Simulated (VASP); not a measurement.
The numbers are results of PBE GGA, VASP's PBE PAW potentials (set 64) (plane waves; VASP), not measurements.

A VASP calculation is set up with these files.

POSCAR:
```
Hf3N4
1
   -3.3374050000     3.3374050000     3.3374050000
    3.3374050000    -3.3374050000     3.3374050000
    3.3374050000     3.3374050000    -3.3374050000
Hf N
6 8
Direct
  0.8750000000   0.2500000000   0.1250000000
  0.7500000000   0.3750000000   0.6250000000
  0.6250000000   0.7500000000   0.3750000000
  0.2500000000   0.1250000000   0.8750000000
  0.1250000000   0.8750000000   0.2500000000
  0.3750000000   0.6250000000   0.7500000000
  0.5000000000   0.0000000000   0.6336600000
  0.0000000000   0.1336600000   0.5000000000
  0.8663400000   0.8663400000   0.8663400000
  0.1336600000   0.5000000000   0.0000000000
  0.0000000000   0.6336600000   0.5000000000
  0.5000000000   0.0000000000   0.1336600000
  0.6336600000   0.5000000000   0.0000000000
  0.3663400000   0.3663400000   0.3663400000
```

**INCAR**
```
ALGO = Normal
EDIFF = 1E-6
ENCUT = 400
GGA = PE
ISIF = 2
ISMEAR = 0
LASPH = .True.
LCHARG = .False.
LMAXMIX = 6
LORBIT = 11
LREAL = Auto
LWAVE = .False.
NEDOS = 601
NELM = 100
PREC = Accurate
SIGMA = 0.02
SYSTEM = Hf3N4
```

**KPOINTS**
```
kpoints
0
G
  9 9 9
0.5 0.5 0.5
```

POTCAR, in this order: Hf_pv N (PBE.64 set). Program: vasp_std.

Problem. Estimate the energy per atom (σ→0), largest force.

Solution. 
```yaml
energy per atom (σ→0): -10.614 eV/atom
largest_force: 0.108 eV/Å
```

OSZICAR:
```
...
DAV:   8    -0.148638707512E+03    0.76274E-01   -0.59686E-01  4820   0.380E+00    0.153E+01
DAV:   9    -0.148595534921E+03    0.43173E-01   -0.25167E-01  4984   0.183E+00    0.561E+00
DAV:  10    -0.148592445013E+03    0.30899E-02   -0.21235E-02  4832   0.615E-01    0.213E-01
DAV:  11    -0.148592498496E+03   -0.53483E-04   -0.10587E-03  5024   0.148E-01    0.161E-01
DAV:  12    -0.148592493245E+03    0.52509E-05   -0.19836E-05  5144   0.218E-02    0.210E-02
DAV:  13    -0.148592494307E+03   -0.10623E-05   -0.14180E-06  3264   0.627E-03    0.142E-02
DAV:  14    -0.148592494010E+03    0.29704E-06   -0.60308E-07  2936   0.282E-03
   1 F= -.14859249E+03 E0= -.14859249E+03  d E =-.104018E-14
```

The structure comes from a computed database's Hf3N4 entry, the cubic Th3P4-type structure (I-43d). The cell was not relaxed at this level. The run is one of a series of settings (NEDOS = 601, KPOINTS 9×9×9 Γ-centred mesh shifted by (0.5, 0.5, 0.5) against the base run), some of them coarse on purpose.
